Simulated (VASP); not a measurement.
These are PBEsol GGA, VASP's PBE PAW potentials (set 64) (plane waves; VASP) values and carry that method's errors.

The input files of a VASP run:

### POSCAR
```
CrPd3
1
    3.8908800000     0.0000000000     0.0000000000
    0.0000000000     3.8908800000     0.0000000000
    0.0000000000     0.0000000000     3.8908800000
Cr Pd
1 3
Direct
  0.0000000000   0.0000000000   0.0000000000
  0.0000000000   0.5000000000   0.5000000000
  0.5000000000   0.0000000000   0.5000000000
  0.5000000000   0.5000000000   0.0000000000
```

KPOINTS:
```
Automatic mesh
0
Gamma
  9 9 9
0 0 0
```

**INCAR**
```
SYSTEM  =  CrPd3
EDIFF  =  1E-6
GGA  =  PS   ! PBEsol
ISIF  =  2
ISPIN  =  2   ! spin-polarised
LREAL  =  .FALSE.   ! projection in real space or not
ENCUT  =  300   ! plane-wave cut-off (eV)
LMAXMIX  =  4   ! l cut-off of mixed one-centre charges
LWAVE  =  .FALSE.
PREC  =  Accurate
LASPH  =  .TRUE.   ! aspherical one-centre terms
ISMEAR  =  0   ! Gaussian
LCHARG  =  .FALSE.
NELM  =  100
SIGMA  =  0.272   ! width (eV)
ALGO  =  Normal   ! blocked Davidson
LORBIT  =  11   ! lm-projected
```

POTCAR, in this order: Cr_pv Pd (PBE.64 set). Program: vasp_std. The INCAR's line for the spin-polarised start is left out here.

The run wrote:

File OUTCAR:
```
 ion  position               nearest neighbor table
   1  0.000  0.000  0.000-   2 2.75   3 2.75   4 2.75   2 2.75   3 2.75   2 2.75   4 2.75   2 2.75
                             3 2.75   4 2.75   3 2.75   4 2.75
   2  0.000  0.500  0.500-   1 2.75   3 2.75   4 2.75   1 2.75   4 2.75   1 2.75   3 2.75   1 2.75
                             3 2.75   4 2.75   4 2.75   3 2.75
   3  0.500  0.000  0.500-   1 2.75   2 2.75   4 2.75   1 2.75   4 2.75   2 2.75   4 2.75   4 2.75
                             1 2.75   2 2.75   1 2.75   2 2.75
   4  0.500  0.500  0.000-   1 2.75   2 2.75   3 2.75   2 2.75   3 2.75   1 2.75   3 2.75   3 2.75
                             1 2.75   2 2.75   2 2.75   1 2.75
  LATTYP: Found a simple cubic cell.
 ALAT       =     3.8908800000
 Subroutine PRICEL returns:
 Original cell was already a primitive cell.
 Subroutine GETGRP returns: Found 48 space group operations
The static configuration has the point symmetry O_h .
The dynamic configuration has the point symmetry O_h .
The overall configuration has the point symmetry O_h .
 Subroutine INISYM returns: Found 48 space group operations
 Subroutine IBZKPT returns following result:
 Found     35 irreducible k-points:

 Following reciprocal coordinates:
            Coordinates               Weight
  0.000000  0.000000  0.000000      1.000000
  0.111111  0.000000  0.000000      6.000000
  0.222222  0.000000  0.000000      6.000000
  0.333333  0.000000  0.000000      6.000000
  0.444444  0.000000  0.000000      6.000000
  0.111111  0.111111  0.000000     12.000000
  0.222222  0.111111  0.000000     24.000000
  0.333333  0.111111  0.000000     24.000000
  0.444444  0.111111  0.000000     24.000000
  0.222222  0.222222  0.000000     12.000000
  0.333333  0.222222  0.000000     24.000000
  0.444444  0.222222  0.000000     24.000000
  0.333333  0.333333  0.000000     12.000000
  0.444444  0.333333  0.000000     24.000000
  0.444444  0.444444  0.000000     12.000000
  0.111111  0.111111  0.111111      8.000000
  0.222222  0.111111  0.111111     24.000000
  0.333333  0.111111  0.111111     24.000000
  0.444444  0.111111  0.111111     24.000000
  0.222222  0.222222  0.111111     24.000000
  0.333333  0.222222  0.111111     48.000000
  0.444444  0.222222  0.111111     48.000000
  0.333333  0.333333  0.111111     24.000000
  0.444444  0.333333  0.111111     48.000000
  0.444444  0.444444  0.111111     24.000000
  0.222222  0.222222  0.222222      8.000000
  0.333333  0.222222  0.222222     24.000000
  0.444444  0.222222  0.222222     24.000000
  0.333333  0.333333  0.222222     24.000000
  0.444444  0.333333  0.222222     48.000000
  0.444444  0.444444  0.222222     24.000000
  0.333333  0.333333  0.333333      8.000000
  0.444444  0.333333  0.333333     24.000000
  0.444444  0.444444  0.333333     24.000000
  0.444444  0.444444  0.444444      8.000000
   k-points           NKPTS =     35   k-points in BZ     NKDIM =     35   number of bands    NBANDS=     27
   number of dos      NEDOS =    301   number of ions     NIONS =      4
   total plane-waves  NPLWV =  13824
   dimension x,y,z NGX =    24 NGY =   24 NGZ =   24
   dimension x,y,z NGXF=    48 NGYF=   48 NGZF=   48
   ions per type =               1   3
   PREC   = accura    normal or accurate (medium, high low for compatibility)
   ISTART =      0    job   : 0-new  1-cont  2-samecut
   ICHARG =      2    charge: 1-file 2-atom 10-const
   ISPIN  =      2    spin polarized calculation?
   LNONCOLLINEAR =      F non collinear calculations
   LSORBIT =      F    spin-orbit coupling
   INIWAV =      1    electr: 0-lowe 1-rand  2-diag
   ENCUT  =  300.0 eV  22.05 Ry    4.70 a.u.   5.49  5.49  5.49*2*pi/ulx,y,z
   NELM   =    100;   NELMIN=  2; NELMDL= -5     # of ELM steps
   EDIFF  = 0.1E-05   stopping-criterion for ELM
   LREAL  =      F    real-space projection
...
```

### OSZICAR
```
       N       E                     dE             d eps       ncg     rms          rms(c)
DAV:   1     0.228617128441E+03    0.22862E+03   -0.15905E+04  4247   0.105E+03
DAV:   2    -0.222323518296E+02   -0.25085E+03   -0.24033E+03  4003   0.311E+02
DAV:   3    -0.317272959830E+02   -0.94949E+01   -0.91491E+01  4158   0.648E+01
DAV:   4    -0.319408545494E+02   -0.21356E+00   -0.21255E+00  4636   0.868E+00
DAV:   5    -0.319456728348E+02   -0.48183E-02   -0.48173E-02  4395   0.126E+00    0.208E+01
DAV:   6    -0.445925363313E+02   -0.12647E+02   -0.13588E+02  4204   0.602E+01    0.503E+01
DAV:   7    -0.284437231176E+02    0.16149E+02   -0.39739E+01  4278   0.890E+01    0.105E+01
DAV:   8    -0.282614388167E+02    0.18228E+00   -0.23259E+00  3783   0.107E+01    0.456E+00
DAV:   9    -0.283883764851E+02   -0.12694E+00   -0.48977E-01  4239   0.396E+00    0.284E+00
DAV:  10    -0.284155596344E+02   -0.27183E-01   -0.14164E-01  4730   0.271E+00    0.162E+00
DAV:  11    -0.284117236744E+02    0.38360E-02   -0.31174E-02  4045   0.156E+00    0.101E+00
DAV:  12    -0.284172215523E+02   -0.54979E-02   -0.73508E-03  4435   0.715E-01    0.340E-01
DAV:  13    -0.284178814856E+02   -0.65993E-03   -0.91448E-04  4331   0.218E-01    0.655E-02
DAV:  14    -0.284179138845E+02   -0.32399E-04   -0.59594E-05  4210   0.495E-02    0.247E-02
DAV:  15    -0.284179166287E+02   -0.27442E-05   -0.65310E-06  3995   0.182E-02    0.113E-02
DAV:  16    -0.284179174523E+02   -0.82360E-06   -0.12767E-06  2376   0.928E-03
   1 F= -.28417917E+02 E0= -.28317160E+02  d E =-.201515E+00  mag=     2.7722
```

**OUTCAR**
```
------------------------ aborting loop because EDIFF is reached ----------------------------------------
  FORCE on cell =-STRESS in cart. coord.  units (eV):
  Direction    XX          YY          ZZ          XY          YZ          ZX
  --------------------------------------------------------------------------------------
  Total       -2.7204809     -2.7204809     -2.7204809      0.0000000      0.0000000      0.0000000
  in kB      -73.9967685    -73.9967685    -73.9967685      0.0000000      0.0000000      0.0000000
  external PRESSURE =     -73.9967685 kB  Pullay stress =       0.0000000 kB
  volume of cell :       58.90
      direct lattice vectors                 reciprocal lattice vectors
     3.890880000  0.000000000  0.000000000     0.257011267  0.000000000  0.000000000
     0.000000000  3.890880000  0.000000000     0.000000000  0.257011267  0.000000000
     0.000000000  0.000000000  3.890880000     0.000000000  0.000000000  0.257011267
 POSITION                                       TOTAL-FORCE (eV/Angst)
 -----------------------------------------------------------------------------------
      0.00000      0.00000      0.00000         0.000000      0.000000      0.000000
      0.00000      1.94544      1.94544         0.000000      0.000000      0.000000
      1.94544      0.00000      1.94544         0.000000      0.000000      0.000000
      1.94544      1.94544      0.00000         0.000000      0.000000      0.000000
 -----------------------------------------------------------------------------------
    total drift:                                0.000000     -0.000000     -0.000000
  FREE ENERGIE OF THE ION-ELECTRON SYSTEM (eV)
  ---------------------------------------------------
  free  energy   TOTEN  =       -28.4179174523 eV

  energy  without entropy=      -28.2164022977  energy(sigma->0) =      -28.31715988

 total charge

# of ion       s       p       d       tot
------------------------------------------
    1        0.318   6.220   3.987  10.525
    2        0.513   0.517   8.449   9.479
    3        0.513   0.517   8.449   9.479
    4        0.513   0.517   8.449   9.479
--------------------------------------------------
tot          1.858   7.770  29.334  38.962

 magnetization (x)

# of ion       s       p       d       tot
------------------------------------------
    1        0.020   0.032   2.809   2.860
    2       -0.015  -0.001  -0.070  -0.086
    3       -0.015  -0.001  -0.070  -0.086
    4       -0.015  -0.001  -0.070  -0.086
--------------------------------------------------
tot         -0.027   0.030   2.600   2.603
```
(Selected blocks of OUTCAR.)

At this cut-off the stress carries a Pulay error, which pulls relaxed volumes low. The run has a spin-polarised start. Other spin orders were not tried in this run.

The structure comes from a computed database's CrPd3 entry; how it stands against other phases isn't given here. The cell was not relaxed at this level.
